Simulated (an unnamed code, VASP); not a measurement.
# MoS2: VASP beside the unnamed code

One calculation is typed for both programs; each brings its own data sets. How far apart do they land? The cell is taken from a series of runs on this material, whose earlier steps may have relaxed, scaled, displaced or heated it; both programs get it as it stands.

Calculated with the unnamed code; plane waves, with VASP 6.6.1 beside it; HSE06.

## (1) The starting structure

The cell holds 3 atoms: 1 Mo and 2 S. Its edges and angles: a = 3.057 Å, b = 3.057 Å, c = 29.500 Å, α = 90.0°, β = 90.0°, γ = 120.0°. Vacuum lies along c.

## (2) the unnamed code: single point, HSE06

The unnamed code runs on its default PAW (the set named soft_2) files.

With cell and atoms fixed, the geometry can't cause a difference; cores, projectors, grids and the points listed under the comparison can.

The input, input.yaml:

```yaml
crystal:
  lattice:
    - [3.0571554006, 0.0, 0.0]
    - [-1.5285777003, 2.6475742402, 0.0]
    - [0.0, 0.0, 29.5]
  atoms:
    - { symbol: Mo, position: [0.3333333333, 0.6666666667, 0.5] }
    - { symbol: S, position: [0.6666666667, 0.3333333333, 0.554493878] }
    - { symbol: S, position: [0.6666666667, 0.3333333333, 0.445506122] }
  periodic: [true, true, false]
kpoints:
  mp_grid: { grid: [6, 6, 1] }
  band_path:
    path: [[0.0, 0.0, 0.0], [0.5, 0.0, 0.0], [0.3333333333, 0.3333333333, 0.0]]
    npoints: 1
hamiltonian:
  xc: hse06
scf:
  occupations: { method: fixed }
  n_extra_bands: 5
output:
  eigenvalues: true
```

Launch:

```sh
$ dft run input.yaml --threads 3 --pin off --max-ram 92160MiB --backend cuda --devices 1 --max-vram 13GiB --events-out ev --progress --plain --runs-dir out
```

Numbers of over 12 decimals in the logs are rounded to 6 here.

The log of the run:

```text
scf.n_extra_bands = 5 over 13 filled bands (N_el = 26.0): the run solves 18 bands
GPUs: using 1 of 1 available (devices: 1).
Engine: dft, x86_64-unknown-linux-gnu
Pseudopotentials: kind: paw
Pseudopotential: Mo, paw, valence charge 14, recommended cutoff 420 eV (normal), Mo.paw
Pseudopotential: S, paw, valence charge 6, recommended cutoff 420 eV (normal), S.paw
Functional definition: HSE06
  parameter a = 0.25
  parameter omega = 0.11/bohr
  exchange = pbe_x - a*pbe_x_sr(omega) + a*exact_x_sr(omega)
  correlation = pbe_c
davidson cushion auto → on  (no smearing: the cushion is to keep the highest requested band from converging to the state above it; pin scf.eigensolver.cushion to override)
device memory: the entry about to start is reckoned to put 2.0 GiB on a device that reports 62.1 GiB free (of which the cap on the GPU budget leaves the run 13.0 GiB)
GPU FFT provider: cuFFT
GPU libraries: cuBLAS 13.8.2, cuFFT 12.4.0, cuSOLVER 12.3.4
Crystal: 3 atoms, lattice volume = 238.774 Å³
Basis set: ecut = 420 eV, 4647 PW (Γ)
Bands: 18, of which v1, the nominal top of the filled ones, is band 13 counted from 1 (12 counted from 0)
Symmetry: 12 space group operations
Space group: P-6m2 (ITA 187), of the structure as read, at distance tolerance 6.2e-5 Å
k-points: 7 of 36 (time reversal used)
Non-local potential: Mo, projectors of the file, l = 0: 3, l = 1: 2, l = 2: 2, l = 3: 1
Non-local potential: S, projectors of the file, l = 0: 2, l = 1: 2, l = 2: 2
PAW form: soft (Blöchl's): semilocal exchange-correlation on the pseudo side does not see the compensation charge
PAW frozen core: Mo, regenerated for the run's functional, and the local potential with it (the file was generated under x = pbe(κ = 0.804, μ = 0.219515), c = pbe(β = 0.066725))
PAW frozen core: S, regenerated for the run's functional, and the local potential with it (the file was generated under x = pbe(κ = 0.804, μ = 0.219515), c = pbe(β = 0.066725))
PAW one-centre angular grid: Mo, 590 points (default); XC on 64 Gauss nodes
PAW one-centre angular grid: S, 110 points (default); XC on 64 Gauss nodes
Initial density: superposition of atomic densities (neutral atoms: chi_scale 0, normalization atom), corrected by the library's trained network
Initial wavefunctions: pseudopotential atomic-orbital guess
GPU buffer pool allocated for 115200 grid points (all kernels)
GPU transforms: local potential and band sums: pruned to the plane-wave sphere, on 24×24×200
Functional: x = pbe(κ = 0.804, μ = 0.219515), c = pbe(β = 0.066725), warm-up for x = pbe(κ = 0.804, μ = 0.219515) + 0.25 (exact − pbe) at short range (hse, ω = 0.207870 Å⁻¹), c = pbe(β = 0.066725); HSE06 as pw.x's `hse` composes it (authors' and Libxc's form: `xc: wpbeh`)
SCF iter   1: F=—  HF=-6762.646577 eV  |F-HF|=—  |Δ(HF+E_count)|=         —  Δρ=2.88e-3  dr2=7.19e-3  ethr=1.77e-3  ⟨swp⟩=12.1  Hψ=675  notcnv=0
preconditioner: auto → none  [insulator: Δε(μ)=1.730 eV  Ē_g=9.073 eV  n_scr=16 (ndim 8)  ℏωp=10.2 eV  f_vac=0.757]
SCF iter   2: F=—  HF=-6762.653228 eV  |F-HF|=—  |Δ(HF+E_count)|=   6.65e-3  Δρ=1.55e-3  dr2=3.87e-3  ethr=2.76e-5  ⟨swp⟩=5.4  Hψ=451  notcnv=0  defer=2
SCF iter   3: F=—  HF=-6762.657995 eV  |F-HF|=—  |Δ(HF+E_count)|=   4.77e-3  Δρ=1.73e-3  dr2=2.18e-2  ethr=1.49e-5  ⟨swp⟩=4.7  Hψ=397  notcnv=0  defer=2  recentre
iter 4 solved again at ethr=3.86e-7 eV; its pass at ethr=1.49e-5 eV (dr2=1.00e-4 eV) is discarded
SCF iter   4: F=-6762.655697 eV  HF=-6762.655676 eV  |F-HF|=2.14e-5  |Δ(HF+E_count)|=   2.32e-3  Δρ=2.58e-4  dr2=1.08e-4  ethr=3.86e-7  ⟨swp⟩=5.3  Hψ=741  notcnv=0  defer=4
SCF 1 stopped early in 4 iterations: F = -6762.655697 eV  dr2 = 1.08e-4
  greatest PAW one-centre occupation: 0.998 electrons in one spin orbital (limit 2), on the Mo atom at site 0 (counted from 0), in its partial waves of l = 0
device memory: the entry about to start is reckoned to put 2.7 GiB on a device that reports 61.2 GiB free (of which the cap on the GPU budget leaves the run 13.0 GiB)
GPU FFT provider: cuFFT
GPU libraries: cuBLAS 13.8.2, cuFFT 12.4.0, cuSOLVER 12.3.4
Initial density: handed on by an earlier stage of this run
Initial wavefunctions: those handed on with the density
GPU buffer pool allocated for 115200 grid points (all kernels)
GPU transforms: local potential and band sums: pruned to the plane-wave sphere, on 24×24×200
Functional: x = pbe(κ = 0.804, μ = 0.219515) + 0.25 (exact − pbe) at short range (hse, ω = 0.207870 Å⁻¹), c = pbe(β = 0.066725); HSE06 as pw.x's `hse` composes it (authors' and Libxc's form: `xc: wpbeh`)
Exchange kernel: α = 0.2500, screened, ω = 0.2079 Å⁻¹, Wigner–Seitz truncation, v(0) = 1043.3436 eV·Å³, q-mesh 6×6×1, nearest image of the exchange supercell L = 18.34 Å, pair-density grid 15×15×128, without the augmentation charges, whose exchange is taken in its separable form by FFT convolution over the k-point mesh (sized by the pseudopotential files, 18×18×200 at the most), smooth part of the exact exchange by density-matrix convolution in up to 4.04 GiB of GPU memory as planned if the GPU has room (build and FFT work areas not counted)
Frozen-core exchange: fock
SCF iter   1: F=—  HF=-6765.746536 eV  |F-HF|=—  |Δ(HF+E_count)|=         —  Δρ=5.52e-3  dr2=1.51e-1  ethr=4.14e-6  ⟨swp⟩=11.1  Hψ=655  notcnv=0
preconditioner: auto → none  [insulator: Δε(μ)=2.250 eV  Ē_g=10.560 eV  n_scr=16 (ndim 8)  ℏωp=10.2 eV  f_vac=0.759]
SCF iter   2: F=—  HF=-6765.792816 eV  |F-HF|=—  |Δ(HF+E_count)|=   4.63e-2  Δρ=7.62e-3  dr2=4.97e-1  ethr=4.14e-6  ⟨swp⟩=6.9  Hψ=603  notcnv=0  recentre
SCF iter   3: F=—  HF=-6765.720327 eV  |F-HF|=—  |Δ(HF+E_count)|=   7.25e-2  Δρ=1.90e-3  dr2=1.23e-2  ethr=4.14e-6  ⟨swp⟩=5.6  Hψ=544  notcnv=0
SCF iter   4: F=—  HF=-6765.724125 eV  |F-HF|=—  |Δ(HF+E_count)|=   3.80e-3  Δρ=8.12e-4  dr2=2.07e-3  ethr=4.14e-6  ⟨swp⟩=4.3  Hψ=415  notcnv=0  defer=2
SCF iter   5: F=—  HF=-6765.723702 eV  |F-HF|=—  |Δ(HF+E_count)|=   4.23e-4  Δρ=2.36e-4  dr2=1.22e-4  ethr=4.14e-6  ⟨swp⟩=3.1  Hψ=338  notcnv=0
SCF iter   6: F=—  HF=-6765.724058 eV  |F-HF|=—  |Δ(HF+E_count)|=   3.56e-4  Δρ=2.02e-4  dr2=2.96e-4  ethr=2.00e-7  ⟨swp⟩=5.0  Hψ=428  notcnv=0  defer=2
SCF iter   7: F=-6765.724011 eV  HF=-6765.724011 eV  |F-HF|=1.22e-7  |Δ(HF+E_count)|=   4.73e-5  Δρ=8.58e-6  dr2=5.36e-7  ethr=2.00e-7  ⟨swp⟩=3.9  Hψ=360  notcnv=0  defer=1
SCF 2 stopped early in 7 iterations: F = -6765.724011 eV  dr2 = 5.36e-7
hybrid outer 1: dexx = +7.884e-3 eV, tail = 1.03e-5 eV
GPU FFT provider: cuFFT
GPU libraries: cuBLAS 13.8.2, cuFFT 12.4.0, cuSOLVER 12.3.4
GPU buffer pool allocated for 115200 grid points (all kernels)
GPU transforms: local potential and band sums: pruned to the plane-wave sphere, on 24×24×200
Exchange kernel: α = 0.2500, screened, ω = 0.2079 Å⁻¹, Wigner–Seitz truncation, v(0) = 1043.3436 eV·Å³, q-mesh 6×6×1, nearest image of the exchange supercell L = 18.34 Å, pair-density grid 15×15×128, without the augmentation charges, whose exchange is taken in its separable form by FFT convolution over the k-point mesh (sized by the pseudopotential files, 18×18×200 at the most), smooth part of the exact exchange by density-matrix convolution in up to 4.04 GiB of GPU memory as planned if the GPU has room (build and FFT work areas not counted)
Frozen-core exchange: fock
SCF iter   1: F=—  HF=-6765.723987 eV  |F-HF|=—  |Δ(HF+E_count)|=         —  Δρ=1.79e-5  dr2=5.01e-7  ethr=1.98e-7  ⟨swp⟩=3.7  Hψ=315  notcnv=0
preconditioner: auto → none  [insulator: Δε(μ)=2.320 eV  Ē_g=10.502 eV  n_scr=16 (ndim 8)  ℏωp=10.2 eV  f_vac=0.760]
iter 2 solved again at ethr=1.22e-10 eV; its pass at ethr=1.45e-9 eV (dr2=3.18e-8 eV) is discarded
SCF iter   2: F=-6765.723987 eV  HF=-6765.723987 eV  |F-HF|=3.66e-10  |Δ(HF+E_count)|=   2.66e-8  Δρ=7.58e-6  dr2=4.26e-8  ethr=1.22e-10  ⟨swp⟩=3.4  Hψ=706  notcnv=0  defer=3
SCF 3 converged in 2 iterations: F = -6765.723987 eV  dr2 = 4.26e-8
hybrid outer 2: dexx = +1.475e-7 eV, tail = 9.30e-8 eV, Δε = 1.10e-3 eV (about 1.04e-4 eV left of the loop's levels)
device memory: the entry about to start is reckoned to put 0.8 GiB on a device that reports 66.2 GiB free (of which the cap on the GPU budget leaves the run 13.0 GiB)
NSCF: frozen V_eff on 3 k-points
hybrid SCF converged: 2 outer / 9 inner (+4 warm-up), last move |dexx| = 1.48e-7 eV, tail = 9.30e-8 eV
Stability not checked: this state was not tested for a lower state beside it, because the functional holds exact exchange (a hybrid, or Hartree-Fock), whose exchange loop this test does not read (fock_operator; see scf.lower_state_search)
Free energy (F): -6765.723988 eV
Frozen-core exchange: fock
Harris-Foulkes:  -6765.723988 eV  (|F-HF|=3.66e-10)
Internal energy: -6765.723988 eV  (E = F + TS)
E sigma→0 (E₀):  -6765.723988 eV
Fermi energy:    -6.208487 eV
--- Per-component energies (eV) ---
  E_band       = -620.122673
  E_kinetic    = 657.184782
  E_local      = -46484.762029  (includes V_loc(G=0)·N_el)
  E_nonlocal   = 197.210230
  E_hartree    = 22805.171108
  E_xc         = -304.447360
  E_vxc        = -324.400518  (∫ρ·V_xc dr)
  E_exx        = -64.692575  (= α·E_x^exact, valence–valence)
  E_paw        = -4414.074577  (= ΣΔE_a)
  E_vpaw       = -146.321062  (= ΣTr[D̂ρ^β])
  E_aug_tail   = 0.000038  (compensation charges beyond the density's cutoff)
  E_ewald      = 20843.312337
  E_core_change = -0.625942  (= ΣΔE_core)
  E_smearing   = -0.000000  (= −TS)
  E_closure    = 0.000000  (closes the sum)
  Σ components = -6765.723988   (vs F -6765.723988, Δ=-9.09e-13)
--- Band table (eV; the first three rows and the last of 7) ---
  k-point 0: bands = [... 9 lower, -8.8392, -7.5277, -7.5277, -6.8156, -2.3705, -2.3705, -2.2449, -2.2449, ... 1 higher]
  k-point 1: bands = [... 9 lower, -8.4255, -8.2466, -7.6147, -6.9741, -3.3436, -2.7316, -2.6318, -1.6947, ... 1 higher]
  k-point 2: bands = [... 9 lower, -9.2777, -8.5032, -7.5873, -7.4056, -3.2954, -3.0723, -1.8282, -0.9723, ... 1 higher]
  k-point 6: bands = [... 9 lower, -10.3255, -9.8301, -9.1139, -6.2085, -3.4624, -2.6689, -1.6798, 0.2261, ... 1 higher]
  the weakly bound empty levels are not read free of the cell's end (exact_exchange)
```

Elapsed: 16 s, on 1 × NVIDIA H100 80GB HBM3 (shared by up to 6 runs) with 3 threads of AMD EPYC 7R13 (Zen 3), shared host; peak memory 1.4 GiB.

In the SCF lines HF is the Harris–Foulkes energy and dr2 the Hartree energy of the density residual, in eV; the loop may stop once dr2 is under the threshold and the program's other checks hold. Hψ counts applications of the Hamiltonian.

## (3) VASP: single point, HSE06

The same cell, functional and mesh now go to VASP, with its own data sets.

Lines of VASP's logs that name or quote its potential files are left out.

The run reads the wave functions of an earlier VASP run, which isn't shown here.

The input, INCAR:

```
SYSTEM = MoS2
PREC = Accurate
ENCUT = 400
EDIFF = 1E-06
NELM = 100
ISMEAR = 0
SIGMA = 0.01
LREAL = .FALSE.
ALGO = Normal
LHFCALC = .TRUE.
AEXX = 0.25
GGA = PE
HFSCREEN = 0.208
LASPH = .TRUE.
NBANDS = 19
PRECFOCK = Fast
LORBIT = 11
LWAVE = .FALSE.
LCHARG = .FALSE.
KPAR = 4
NCORE = 2
ISIF = 2
LDIPOL = .TRUE.
IDIPOL = 3
DIPOL = 0.5 0.5 0.5
LVHAR = .TRUE.
```

The input, POSCAR:

```
MoS2
1.0
    3.0571554006      0.0000000000      0.0000000000
   -1.5285777003      2.6475742402      0.0000000000
    0.0000000000      0.0000000000     29.5000000000
Mo S
1 2
Direct
    0.3333333333      0.6666666667      0.5000000000
    0.6666666667      0.3333333333      0.5544938780
    0.6666666667      0.3333333333      0.4455061220
```

The input, KPOINTS:

```
Automatic mesh
0
Gamma
6 6 1
0 0 0
```

Potentials, in the order of the species: Mo_sv and S (PBE family, release 64).

Launch:

```sh
$ mpirun -np 8 vasp_std
```

The log of the run:

```text
[banner, memory and clock lines left out]
running    8 mpi-ranks, on    1 nodes
 distrk:  each k-point on    2 cores,    4 groups
 distr:  one band on    2 cores,    1 groups

 POSCAR found type information on POSCAR MoS
 POSCAR found :  2 types and       3 ions
 LDA part: xc-table for (Slater+PW92), standard interpolation
 found WAVECAR, reading the header
 POSCAR, INCAR and KPOINTS ok, starting setup
 FFT: planning ... GRIDC
 FFT: planning ... GRID_SOFT
 FFT: planning ... GRID
 reading WAVECAR
 the WAVECAR file was read successfully
 initial charge from wavefunction
 entering main loop
       N       E                     dE             d eps       ncg     rms          rms(c)
DAV:   1    -0.260865894434E+02   -0.26087E+02   -0.64414E-01   303   0.559E+00    0.283E+00
DAV:   2    -0.260646450160E+02    0.21944E-01   -0.13670E-01   287   0.290E+00    0.147E+00
DAV:   3    -0.260669301594E+02   -0.22851E-02   -0.65701E-03   299   0.565E-01    0.683E-01
DAV:   4    -0.260656617707E+02    0.12684E-02   -0.66534E-03   290   0.433E-01    0.333E-01
DAV:   5    -0.260657180582E+02   -0.56287E-04   -0.95340E-04   290   0.228E-01    0.181E-01
DAV:   6    -0.260657020150E+02    0.16043E-04   -0.32852E-04   296   0.112E-01    0.109E-01
DAV:   7    -0.260657058297E+02   -0.38147E-05   -0.26507E-05   284   0.460E-02    0.531E-02
DAV:   8    -0.260657114155E+02   -0.55858E-05   -0.13094E-05   339   0.217E-02    0.264E-02
DAV:   9    -0.260657142916E+02   -0.28761E-05   -0.24103E-06   261   0.110E-02    0.168E-02
DAV:  10    -0.260657176307E+02   -0.33391E-05   -0.56667E-07   234   0.485E-03    0.932E-03
DAV:  11    -0.260657199977E+02   -0.23669E-05   -0.21317E-07   205   0.363E-03    0.493E-03
DAV:  12    -0.260657215898E+02   -0.15922E-05   -0.72130E-08   205   0.179E-03    0.285E-03
DAV:  13    -0.260657229783E+02   -0.13885E-05   -0.44840E-08   199   0.113E-03    0.181E-03
DAV:  14    -0.260657239357E+02   -0.95736E-06   -0.22893E-08   178   0.782E-04
   1 F= -.26065724E+02 E0= -.26065724E+02  d E =-.117257-135
```

OUTCAR, selected parts (step 3):

```text
ion  position               nearest neighbor table
   1  0.333  0.667  0.500-   2 2.39   3 2.39   2 2.39   3 2.39   2 2.39   3 2.39
   2  0.667  0.333  0.554-   1 2.39   1 2.39   1 2.39
   3  0.667  0.333  0.446-   1 2.39   1 2.39   1 2.39

  LATTYP: Found a hexagonal cell.
 ALAT       =     3.0571554006
 C/A-ratio  =     9.6494931184

 Subroutine GETGRP returns: Found 12 space group operations
 (whereof 12 operations were pure point group operations)

The static configuration has the point symmetry D_3h.

 Found      7 irreducible k-points:

   k-points           NKPTS =      7   k-points in BZ     NKDIM =     36   number of bands    NBANDS=     19

   dimension x,y,z NGX =    20 NGY =   20 NGZ =  192
   dimension x,y,z NGXF=    40 NGYF=   40 NGZF=  384

   ENCUT  =  400.0 eV  29.40 Ry    5.42 a.u.   4.99  4.99 48.11*2*pi/ulx,y,z

   NELECT =      26.0000    total number of electrons

 k-points in reciprocal lattice and weights: Automatic mesh
   0.00000000  0.00000000  0.00000000       0.028
   0.16666667  0.00000000  0.00000000       0.167
   0.33333333  0.00000000  0.00000000       0.167
   0.50000000  0.00000000  0.00000000       0.083
   0.16666667  0.16666667  0.00000000       0.167
   0.33333333  0.16666667  0.00000000       0.333
   0.33333333  0.33333333  0.00000000       0.056

  exchange ACFDT corr.  =         0.00000000  see jH, gK, PRB 81, 115126

 dipolmoment           0.000000      0.000000      0.000000 electrons x Angstroem

 average (electrostatic) potential at core
       1 -79.2211       2 -90.7817       3 -90.7817

 E-fermi :  -3.1621

 k-point     1 :       0.0000    0.0000    0.0000
  band No.  band energies     occupation
    ...
      9      -6.0841      2.00000
     10      -5.9768      2.00000
     11      -4.6552      2.00000
     12      -4.6552      2.00000
     13      -3.9550      2.00000
     14       0.4919      0.00000
     15       0.4919      0.00000
     16       0.6157      0.00000
     17       0.6157      0.00000
     18       2.5524      0.00000
    ...

 k-point     2 :       0.1667    0.0000    0.0000
  band No.  band energies     occupation
    ...
      9      -6.9301      2.00000
     10      -5.5526      2.00000
     11      -5.3748      2.00000
     12      -4.7556      2.00000
     13      -4.1136      2.00000
     14      -0.4804      0.00000
     15       0.1302      0.00000
     16       0.2370      0.00000
     17       1.1669      0.00000
     18       3.1728      0.00000
    ...

 k-point     3 :       0.3333    0.0000    0.0000
  band No.  band energies     occupation
    ...
      9      -7.9323      2.00000
     10      -6.4055      2.00000
     11      -5.6529      2.00000
     12      -4.7233      2.00000
     13      -4.5359      2.00000
     14      -0.4296      0.00000
     15      -0.2059      0.00000
     16       1.0472      0.00000
     17       1.8872      0.00000
     18       4.6587      0.00000
    ...

  Total        2.3772935      2.3772935     -2.1213498     -0.0000000      0.0000000      0.0000000
  in kB       15.9516536     15.9516536    -14.2342699     -0.0000000      0.0000000      0.0000000
  external PRESSURE =       5.8896791 kB  Pullay stress =       0.0000000 kB

  energy-cutoff  :      400.00
  volume of cell :      238.77
      direct lattice vectors                 reciprocal lattice vectors
     3.057155401  0.000000000  0.000000000     0.327101462  0.188852117  0.000000000
    -1.528577700  2.647574240  0.000000000     0.000000000  0.377704234  0.000000000
     0.000000000  0.000000000 29.500000000     0.000000000  0.000000000  0.033898305

 POSITION                                       TOTAL-FORCE (eV/Angst)
 -----------------------------------------------------------------------------------
     -0.00000      1.76505     14.75000         0.000000      0.000000     -0.000000
      1.52858      0.88252     16.35757        -0.000000      0.000000     -0.620965
      1.52858      0.88252     13.14243        -0.000000     -0.000000      0.620965
 -----------------------------------------------------------------------------------
    total drift:                               -0.000001     -0.000000     -0.000001

  FREE ENERGIE OF THE ION-ELECTRON SYSTEM (eV)
  ---------------------------------------------------
  free  energy   TOTEN  =       -26.0657239357 eV

  energy  without entropy=      -26.0657239357  energy(sigma->0) =      -26.06572394

 vacuum level on the upper side and lower side of the slab         2.825         2.825

 total charge
# of ion       s       p       d       tot
------------------------------------------
    1        2.303   6.254   3.959  12.515
    2        1.361   2.358   0.000   3.719
    3        1.361   2.358   0.000   3.719
--------------------------------------------------
tot          5.026  10.969   3.959  19.953

[... 3 further parts left out ...]
```

This run has no spin polarisation, so a moment on Mo, if there is one, isn't seen.

## (4) Side by side

Known differences besides the potentials themselves: exact exchange at q = 0 is treated differently, which shows on coarse meshes; VASP keeps PBE cores, the unnamed code makes them for the functional; fixed occupations in the unnamed code, narrow Gaussian smearing in VASP; the unnamed code cuts the interaction across the vacuum, VASP repeats the sheet with a dipole correction (LDIPOL); the cutoff is 420 eV in the unnamed code and 400 eV in VASP; VASP takes a coarser grid for exact exchange (PRECFOCK = Fast). Total energies have different zeros and are not compared.

Compared:

| quantity | unnamed code | VASP | difference |
| --- | --- | --- | --- |
| gap on the k mesh (eV) | 2.319 | 2.312 | +0.007 |

A gap on the mesh is an upper bound, since the band edges may lie between its points. Where the cell holds vacuum, a pressure given here is an average over it and none of the material.

## (5) Outcome

```
difference in gap on the k mesh (single point, HSE06) : 0.0073 eV
```

The difference in gap on the k mesh is 0.0073 eV (single point, HSE06), within the 0.08 eV picked in this series as the mark of a large difference. Such differences can come from data sets, numerical settings and the points named under the comparisons, not from the functional's error against experiment.

[Lines on the potential files, build, host, timing and source positions are cut from VASP's logs without a mark.]

[Logs are printed without paths, hosts, clocks, repeated set-up lines and the standing remarks that a program may print on its own settings, such as how far it seeks lower states.]

[Hosts, paths, dates, database ids (printed as entryN), source tags and the programs' standing remarks are cut or masked in the printed files.]

[VASP runs that did not converge can be left out without a line of their own.]
